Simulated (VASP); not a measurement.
# YS (Pm-3m) in VASP: notebook

Runs on YS. Level: r2SCAN. Tasks: relaxation of cell and atoms.

All numbers are computed with VASP 6.6.1; they aren't measurements. Logs are shortened: lines on timing, memory, paths and dates and some standing lists are left out, and cuts for length are marked.

### Step 1. The cell of the first run

It takes space group Pm-3m (No. 221, cubic). The conventional cell has a = 3.370 Å, b = 3.370 Å, c = 3.370 Å, α = 90.00°, β = 90.00°, γ = 90.00°. Within 3.8 Å of Y (site symmetry m-3m) lie 8 S at 2.92 Å and 6 Y at 3.37 Å. Within 3.8 Å of S (site symmetry m-3m) lie 8 Y at 2.92 Å and 6 S at 3.37 Å.

### Step 2. Relaxation of cell and atoms, r2SCAN

File POSCAR:

```
YS
1.0
    3.3700000000      0.0000000000      0.0000000000
    0.0000000000      3.3700000000      0.0000000000
    0.0000000000      0.0000000000      3.3700000000
Y S
1 1
Direct
    0.0000000000      0.0000000000      0.0000000000
    0.5000000000      0.5000000000      0.5000000000
```

File INCAR.step1:

```
SYSTEM = YS
ALGO = Normal
EDIFF = 1E-4
ENCUT = 600
GGA = PE
ISMEAR = 0
LASPH = .TRUE.
LCHARG = .FALSE.
LREAL = .FALSE.
LWAVE = .TRUE.
NELM = 60
PREC = Accurate
SIGMA = 0.05
```

File INCAR.step2:

```
SYSTEM = YS
ALGO = Normal
EDIFF = 1E-6
EDIFFG = -0.02
ENCUT = 600
IBRION = 2
ISIF = 3
ISMEAR = 0
ISTART = 1
LASPH = .TRUE.
LCHARG = .FALSE.
LMIXTAU = .TRUE.
LREAL = .FALSE.
LWAVE = .FALSE.
METAGGA = R2SCAN
NELM = 60
NSW = 80
PREC = Accurate
SIGMA = 0.05
```

File KPOINTS:

```
k-points
0
G
  6 6 6
  0 0 0
```

Potentials or basis: VASP PAW PBE potentials, release 64 (Y_sv, S).

Run with:

```console
cat potpaw_PBE.64/Y_sv/POTCAR potpaw_PBE.64/S/POTCAR > POTCAR
cp INCAR.step1 INCAR
mpirun -np 1 vasp_std > vasp.out
cp INCAR.step2 INCAR
mpirun -np 1 vasp_std > vasp.out
```

OUTCAR:

```text
SYSTEM = YS
   EDIFF = 1E-6
   EDIFFG = -0.02
   ENCUT = 600
   IBRION = 2
   ISIF = 3
   ISMEAR = 0
   ISTART = 1
   LASPH = .TRUE.
   LREAL = .FALSE.
   METAGGA = R2SCAN
   NELM = 60
   NSW = 80
   PREC = Accurate

 ion  position               nearest neighbor table
   1  0.000  0.000  0.000-   2 2.92   2 2.92   2 2.92   2 2.92   2 2.92   2 2.92   2 2.92   2 2.92

   2  0.500  0.500  0.500-   1 2.92   1 2.92   1 2.92   1 2.92   1 2.92   1 2.92   1 2.92   1 2.92

  LATTYP: Found a simple cubic cell.
 ALAT       =     3.3700000000

  Lattice vectors:

 A1 = (   3.3700000000,   0.0000000000,   0.0000000000)
 A2 = (   0.0000000000,   3.3700000000,   0.0000000000)
 A3 = (   0.0000000000,   0.0000000000,   3.3700000000)

Analysis of symmetry for initial positions (statically):
=====================================================================
 Subroutine PRICEL returns:
 Original cell was already a primitive cell.

 Routine SETGRP: Setting up the symmetry group for a
 simple cubic supercell.

 Subroutine GETGRP returns: Found 48 space group operations
 (whereof 48 operations were pure point group operations)
 out of a pool of 48 trial point group operations.

The static configuration has the point symmetry O_h .

Analysis of symmetry for dynamics (positions and initial velocities):
=====================================================================
 Subroutine PRICEL returns:
 Original cell was already a primitive cell.

 Routine SETGRP: Setting up the symmetry group for a
 simple cubic supercell.

 Subroutine GETGRP returns: Found 48 space group operations
 (whereof 48 operations were pure point group operations)
 out of a pool of 48 trial point group operations.

The dynamic configuration has the point symmetry O_h .

 Subroutine INISYM returns: Found 48 space group operations
 (whereof 48 operations are pure point group operations),
 and found     1 'primitive' translations

----------------------------------------------------------------------------------------

                                     Primitive cell

  volume of cell :      38.2728

  direct lattice vectors                    reciprocal lattice vectors
     3.370000000  0.000000000  0.000000000     0.296735905  0.000000000  0.000000000
     0.000000000  3.370000000  0.000000000     0.000000000  0.296735905  0.000000000
     0.000000000  0.000000000  3.370000000     0.000000000  0.000000000  0.296735905

  length of vectors
     3.370000000  3.370000000  3.370000000     0.296735905  0.296735905  0.296735905

  position of ions in fractional coordinates (direct lattice)
     0.000000000  0.000000000  0.000000000
     0.500000000  0.500000000  0.500000000

  ion indices of the primitive-cell ions
   primitive index   ion index
                 1           1
                 2           2

----------------------------------------------------------------------------------------

 KPOINTS: k-points

Automatic generation of k-mesh.
 Grid dimensions read from file:
 generate k-points for:    6    6    6

 Generating k-lattice:

  Cartesian coordinates                     Fractional coordinates (reciprocal lattice)
     0.049455984  0.000000000  0.000000000     0.166666667  0.000000000  0.000000000
     0.000000000  0.049455984  0.000000000     0.000000000  0.166666667  0.000000000
     0.000000000  0.000000000  0.049455984     0.000000000  0.000000000  0.166666667

  Length of vectors
     0.049455984  0.049455984  0.049455984

  Shift w.r.t. Gamma in fractional coordinates (k-lattice)
     0.000000000  0.000000000  0.000000000

 Subroutine IBZKPT returns following result:
 ===========================================

 Found     20 irreducible k-points:

 Following reciprocal coordinates:
            Coordinates               Weight
  0.000000  0.000000  0.000000      1.000000
  0.166667  0.000000  0.000000      6.000000
  0.333333  0.000000  0.000000      6.000000
  0.500000  0.000000  0.000000      3.000000
  0.166667  0.166667  0.000000     12.000000
  0.333333  0.166667  0.000000     24.000000
[... 12 lines left out ...]
  0.500000  0.500000  0.333333      6.000000
  0.500000  0.500000  0.500000      1.000000
   k-points           NKPTS =     20   k-points in BZ     NKDIM =     20   number of bands    NBANDS=     12
   number of dos      NEDOS =    301   number of ions     NIONS =      2
   total plane-waves  NPLWV =  21952
   dimension x,y,z NGX =    28 NGY =   28 NGZ =   28
   dimension x,y,z NGXF=    56 NGYF=   56 NGZF=   56
   ions per type =               1   1
   NGX,Y,Z   is equivalent  to a cutoff of  13.81, 13.81, 13.81 a.u.
   NGXF,Y,Z  is equivalent  to a cutoff of  27.63, 27.63, 27.63 a.u.
 SYSTEM =  YS
   PREC   = accura    normal or accurate (medium, high low for compatibility)
   ISTART =      1    job   : 0-new  1-cont  2-samecut
   ICHARG =      0    charge: 1-file 2-atom 10-const
   ISPIN  =      1    spin polarized calculation?
   LNONCOLLINEAR =      F non collinear calculations
   LSORBIT =      F    spin-orbit coupling
   LASPH  =      T    aspherical Exc in radial PAW
   ENCUT  =  600.0 eV  44.10 Ry    6.64 a.u.   6.73  6.73  6.73*2*pi/ulx,y,z
   NELM   =     60;   NELMIN=  2; NELMDL=  0     # of ELM steps
   EDIFF  = 0.1E-05   stopping-criterion for ELM
   LREAL  =      F    real-space projection
   EDIFFG = -.2E-01   stopping-criterion for IOM
   NSW    =     80    number of steps for IOM
   IBRION =      2    ionic relax: 0-MD 1-quasi-New 2-CG
   NFREE  =      1    steps in history (QN), initial steepest desc. (CG)
   ISIF   =      3    stress and relaxation
   ISYM   =      2    0-nonsym 1-usesym 2-fastsym
   POTIM  = 0.5000    time-step for ionic-motion
   TEBEG  =    0.0;   TEEND  =   0.0 temperature during run
   PSTRESS=    0.0 pullay stress
   NELECT =      17.0000    total number of electrons
   NUPDOWN=      -1.0000    fix difference up-down
   EMIN   =  10.00;   EMAX   =-10.00  energy-range for DOS
   EFERMI =   0.00;   METHOD = LEGACY
   ISMEAR =     0;   SIGMA  =   0.05  broadening in eV -4-tet -1-fermi 0-gaus
   EFERMI_NEDOS =   21; number of points for ismear=-14 and -15
   IALGO  =     38    algorithm
   IMIX   =      4    mixing-type and parameters
     AMIX     =   0.40;   BMIX     =  1.00
     AMIX_MAG =   1.60;   BMIX_MAG =  1.00
  volume/ion in A,a.u.               =      19.14       129.14
  Fermi-wavevector in a.u.,A,eV,Ry     =   1.249092  2.360442 21.228243  1.560232
  Thomas-Fermi vector in A             =   2.383149
   LORBIT       =      0    0 simple, 1 ext, 2 COOP (PROOUT), +10 PAW based schemes
   METAGGA = R2SCAN    functional components
   LHFCALC =     F    Hartree Fock is set to
   AEXX    =    0.0000 exact exchange contribution
   IVDW    =     0    specifies the selected vdW correction
   LEPSILON=     F    determine dielectric tensor
   LRPA    =     F    only Hartree local field effects (RPA)
 conjugate gradient relaxation of ions
 non-spin polarized calculation
 Gauss-broadening in eV      SIGMA  =   0.05
  energy-cutoff  :      600.00
  volume of cell :       38.27
 maximum number of plane-waves:      1328
 NGX is ok and might be reduce to    28
   NGX = 13   NGY = 13   NGZ = 13

--------------------------------------- Ionic step        1  -------------------------------------------

 number of electron      17.0000001 magnetization

 Free energy of the ion-electron system (eV)
  ---------------------------------------------------
  ext. energy  EPLUGINS =         0.00000000
  ---------------------------------------------------
  free energy    TOTEN  =       -31.99034120 eV

  energy without entropy =      -31.98837819  energy(sigma->0) =      -31.98935970

------------------------ aborting loop because EDIFF is reached ----------------------------------------

  FORCE on cell =-STRESS in cart. coord.  units (eV):
  Direction    XX          YY          ZZ          XY          YZ          ZX
  --------------------------------------------------------------------------------------
  -------------------------------------------------------------------------------------
  Total        0.7740805      0.7740805      0.7740805     -0.0000000      0.0000000     -0.0000000
  in kB       32.4046251     32.4046251     32.4046251     -0.0000000      0.0000000     -0.0000000
  external PRESSURE =      32.4046251 kB  Pullay stress =       0.0000000 kB

 VOLUME and BASIS-vectors are now :
 -----------------------------------------------------------------------------
  energy-cutoff  :      600.00
  volume of cell :       38.27
      direct lattice vectors                 reciprocal lattice vectors
     3.370000000  0.000000000  0.000000000     0.296735905  0.000000000  0.000000000
     0.000000000  3.370000000  0.000000000     0.000000000  0.296735905  0.000000000
     0.000000000  0.000000000  3.370000000     0.000000000  0.000000000  0.296735905
[... 37 lines left out ...]
 POSITION                                       TOTAL-FORCE (eV/Angst)
 -----------------------------------------------------------------------------------
      0.00000      0.00000      0.00000         0.000000      0.000000      0.000000
      1.71646      1.71646      1.71646        -0.000000      0.000000      0.000000
 -----------------------------------------------------------------------------------
    total drift:                               -0.000000      0.000000      0.000000

  FREE ENERGIE OF THE ION-ELECTRON SYSTEM (eV)
  ---------------------------------------------------
  free  energy   TOTEN  =       -31.9958985346 eV

  energy  without entropy=      -31.9939354763  energy(sigma->0) =      -31.99491701

--------------------------------------- Ionic step        3  -------------------------------------------

 number of electron      17.0000001 magnetization

 Free energy of the ion-electron system (eV)
  ---------------------------------------------------
  ext. energy  EPLUGINS =         0.00000000
  ---------------------------------------------------
  free energy    TOTEN  =       -32.00254678 eV

  energy without entropy =      -32.00058376  energy(sigma->0) =      -32.00156527

 E-fermi :   7.1331     XC(G=0): -11.3833

 val. band max:        6.9551141022   @ k =   0.5000   0.1667   0.0000
 cond. band min:       7.1673071342   @ k =   0.5000   0.3333   0.1667
 fundamental gap:      0.2121930320
 Fermi energy:         7.1331036336

 k-point     1 :       0.0000    0.0000    0.0000
  band No.  band energies     occupation
      1     -37.7123      2.00000
      2     -16.8689      2.00000
      3     -16.8689      2.00000
      4     -16.8689      2.00000
      5      -8.5331      2.00000
      6       4.1549      2.00000
      7       4.1549      2.00000
      8       4.1549      2.00000
      9       5.5005      2.00000
     10       5.5005      2.00000
     11       9.4498      0.00000
     12      10.9824      0.00000

 k-point     2 :       0.1667    0.0000    0.0000
  band No.  band energies     occupation
      1     -37.7007      2.00000
      2     -17.0323      2.00000
      3     -16.8545      2.00000
      4     -16.8545      2.00000
      5      -8.2580      2.00000
      6       2.4780      2.00000
      7       3.9974      2.00000
      8       3.9974      2.00000
      9       5.7431      2.00000
     10       6.8754      2.00000
     11      10.5748      0.00000
     12      11.1357      0.00000
[... 290 lines left out ...]
 POSITION                                       TOTAL-FORCE (eV/Angst)
 -----------------------------------------------------------------------------------
      0.00000      0.00000      0.00000         0.000000      0.000000      0.000000
      1.70295      1.70295      1.70295        -0.000000      0.000000      0.000000
 -----------------------------------------------------------------------------------
    total drift:                               -0.000000      0.000000      0.000000

  FREE ENERGIE OF THE ION-ELECTRON SYSTEM (eV)
  ---------------------------------------------------
  free  energy   TOTEN  =       -32.0025467804 eV

  energy  without entropy=      -32.0005837602  energy(sigma->0) =      -32.00156527

 reached required accuracy - stopping structural energy minimisation
```

Run time: 70 s. Hardware: 1 thread of Intel Xeon 6975P-C (Granite Rapids), shared host; peak memory 0.19 GiB.

What came out:

```yaml
Free_energy: -32.0025 eV
Relaxed_volume: 19.75 Å³/atom
Relaxed_cell: a = 3.406 Å, b = 3.406 Å, c = 3.406 Å, α = 90.00°, β = 90.00°, γ = 90.00°
Space_group_after_relaxing_to_0.1_Å: Pm-3m (No. 221)
Energy_gained_by_relaxing: 6.1 meV/atom
Ionic_steps: 3
Pressure_after_relaxing: 0.0 GPa
Band_gap_on_the_k_mesh: zero (an odd number of electrons rules out a gap without spin polarisation)
```

The path:
```
step  energy change (eV)  largest force (eV/Å)  pressure (GPa)  volume (Å³)
   1              0.0000                0.0000            3.24        38.27
   2             -0.0056                0.0000           -2.18        40.46
   3             -0.0122                0.0000           -0.01        39.51
```

Final structure:
```
CELL_PARAMETERS angstrom
3.40590 0.00000 0.00000
0.00000 3.40590 0.00000
0.00000 0.00000 3.40590
ATOMIC_POSITIONS crystal
Y 0.00000 0.00000 0.00000
S 0.50000 0.50000 0.50000
```

Levels at points of the mesh, in eV from the Fermi level:
| k point | band 5 | band 6 | band 7 | band 8 | band 9 | band 10 | band 11 | band 12 |
| --- | --- | --- | --- | --- | --- | --- | --- | --- |
| (0.00, 0.00, 0.00) | -15.67 | -2.98 | -2.98 | -2.98 | -1.63 | -1.63 | 2.32 | 3.85 |
| (0.50, 0.00, 0.00) | -14.44 | -7.44 | -3.60 | -3.60 | -0.38 | 4.18 | 4.55 | 4.76 |
| (0.50, 0.50, 0.00) | -14.44 | -5.58 | -5.58 | -2.34 | -1.24 | 1.64 | 1.64 | 1.68 |
| (0.50, 0.50, 0.50) | -13.57 | -6.64 | -6.64 | -6.64 | 3.92 | 3.92 | 3.92 | 5.94 |

Caveat: the PAW data sets were made with another functional, which shifts forces and pressure a little.

### Step 3. Relaxation of cell and atoms, r2SCAN, target pressure 15 GPa, at which the enthalpy is minimised

POSCAR is that of step 2.

INCAR.step1: that of step 2 with these lines changed.

```diff
@@ -10,3 +10,3 @@
 LWAVE = .TRUE.
-NELM = 60
+NELM = 100
 PREC = Accurate
```

INCAR.step2: that of step 2 with these lines changed.

```diff
@@ -15,5 +15,6 @@
 METAGGA = R2SCAN
-NELM = 60
+NELM = 100
 NSW = 80
 PREC = Accurate
+PSTRESS = 150.0
 SIGMA = 0.05
```

KPOINTS is that of step 2.

Potentials or basis: VASP PAW PBE potentials, release 64 (Y_sv, S).

Run with:

```console
cat potpaw_PBE.64/Y_sv/POTCAR potpaw_PBE.64/S/POTCAR > POTCAR
cp INCAR.step1 INCAR
mpirun -np 1 vasp_std > vasp.out
cp INCAR.step2 INCAR
mpirun -np 1 vasp_std > vasp.out
```

Wall time 92 s (1 thread of Intel Xeon 6975P-C (Granite Rapids), shared host); peak memory 0.17 GiB.

The run converged. Its results:

- Free energy: -31.8141 eV
- Relaxed volume: 17.51 Å³/atom
- Relaxed cell: a = 3.272 Å, b = 3.272 Å, c = 3.272 Å, α = 90.00°, β = 90.00°, γ = 90.00°
- Space group after relaxing (to 0.1 Å): Pm-3m (No. 221)
- Energy change on relaxing (the run minimises the enthalpy): +88.1 meV/atom
- Ionic steps: 4
- Pressure after relaxing: 15.0 GPa
- Band gap on the k mesh: zero (an odd number of electrons rules out a gap without spin polarisation)

Step by step:
```tsv
step	energy change (eV)	largest force (eV/Å)	pressure (GPa)	volume (Å³)
1	0.0000	0.0000	3.24	38.27
2	0.8220	0.0000	38.76	31.01
3	0.1682	0.0000	14.56	35.11
4	0.1763	0.0000	14.97	35.02
```

Final structure:
```
Y S
1.0
     3.27181    0.00000    0.00000
     0.00000    3.27181    0.00000
     0.00000    0.00000    3.27181
Y S
1 1
Direct
  0.00000 0.00000 0.00000
  0.50000 0.50000 0.50000
```

Levels at points of the mesh, in eV from the Fermi level:
| k point | band 6 | band 7 | band 8 | band 9 | band 10 | band 11 | band 12 |
| --- | --- | --- | --- | --- | --- | --- | --- |
| (0.00, 0.00, 0.00) | -2.97 | -2.97 | -2.97 | -2.04 | -2.04 | 3.63 | 4.21 |
| (0.50, 0.00, 0.00) | -8.03 | -3.84 | -3.84 | -0.53 | 4.46 | 4.87 | 5.10 |
| (0.50, 0.50, 0.00) | -5.85 | -5.85 | -2.32 | -1.37 | 1.60 | 1.60 | 2.00 |
| (0.50, 0.50, 0.50) | -7.36 | -7.36 | -7.36 | 4.47 | 4.47 | 4.47 | 6.82 |

Caveat: the cell is relaxed towards a set pressure, so the run minimises the enthalpy, not the energy; the PAW data sets were made with another functional, which shifts forces and pressure a little.

### Step 4. Relaxation of cell and atoms, r2SCAN, target pressure 30 GPa, at which the enthalpy is minimised

POSCAR is that of step 3.

File INCAR.step1:

```
SYSTEM = YS
PREC = Accurate
ENCUT = 600
ISMEAR = 0
SIGMA = 0.05
LREAL = .FALSE.
LASPH = .TRUE.
NELM = 100
GGA = PE
ALGO = Normal
EDIFF = 1E-4
LWAVE = .TRUE.
LCHARG = .FALSE.
```

File INCAR.step2:

```
SYSTEM = YS
PREC = Accurate
ENCUT = 600
EDIFF = 1E-6
ISMEAR = 0
SIGMA = 0.05
LREAL = .FALSE.
LASPH = .TRUE.
NELM = 100
ALGO = Normal
ISIF = 3
LWAVE = .FALSE.
LCHARG = .FALSE.
METAGGA = R2SCAN
LMIXTAU = .TRUE.
IBRION = 2
NSW = 80
EDIFFG = -0.02
PSTRESS = 300.0
ISTART = 1
```

File KPOINTS:

```
Automatic mesh
0
G
  6 6 6
  0 0 0
```

Run with:

```console
cat potpaw_PBE.64/Y_sv/POTCAR potpaw_PBE.64/S/POTCAR > POTCAR
cp INCAR.step1 INCAR
mpirun -np 1 vasp_std > vasp.out
cp INCAR.step2 INCAR
mpirun -np 1 vasp_std > vasp.out
```

Wall time 2.3 min (1 thread of Intel Xeon 6975P-C (Granite Rapids), shared host); peak memory 0.2 GiB.

The run converged. Its results:

```yaml
Free_energy: -31.4323 eV
Relaxed_volume: 16.12 Å³/atom
Relaxed_cell: a = 3.183 Å, b = 3.183 Å, c = 3.183 Å, α = 90.00°, β = 90.00°, γ = 90.00°
Space_group_after_relaxing_to_0.1_Å: Pm-3m (No. 221)
Energy_change_on_relaxing_the_run_minimises_the_enthalpy: +279.0 meV/atom
Ionic_steps: 5
Pressure_after_relaxing: 30.0 GPa
Band_gap_on_the_k_mesh: zero (an odd number of electrons rules out a gap without spin polarisation)
```

Step by step:
```
step  energy change (eV)  largest force (eV/Å)  pressure (GPa)  volume (Å³)
   1              0.0000                0.0000            3.24        38.27
   2              4.9960                0.0000          154.23        23.16
   3              0.4508                0.0000           26.17        32.86
   4              0.5286                0.0000           28.97        32.40
   5              0.5581                0.0000           30.00        32.24
```

Final structure:
```xyz
2
Lattice="3.1828 0.0000 0.0000 0.0000 3.1828 0.0000 0.0000 0.0000 3.1828" Properties=species:S:1:pos:R:3 pbc="T T T"
Y     0.0000    0.0000    0.0000
S     1.5914    1.5914    1.5914
```

Levels at points of the mesh, in eV from the Fermi level:
| k point | band 5 | band 6 | band 7 | band 8 | band 9 | band 10 | band 11 | band 12 |
| --- | --- | --- | --- | --- | --- | --- | --- | --- |
| (0.00, 0.00, 0.00) | -16.71 | -2.92 | -2.92 | -2.92 | -2.37 | -2.37 | 4.46 | 4.70 |
| (0.50, 0.00, 0.00) | -14.67 | -8.44 | -4.00 | -4.00 | -0.67 | 4.23 | 5.39 | 5.51 |
| (0.50, 0.50, 0.00) | -15.19 | -5.99 | -5.99 | -2.27 | -1.48 | 1.54 | 1.54 | 2.26 |
| (0.50, 0.50, 0.50) | -13.79 | -7.89 | -7.89 | -7.89 | 4.93 | 4.93 | 4.93 | 7.48 |

Caveat: the cell is relaxed towards a set pressure, so the run minimises the enthalpy, not the energy; the volume moved by over 15 % at a fixed basis, so the end points are rough; the PAW data sets were made with another functional, which shifts forces and pressure a little.

[end of part 1 of 2]
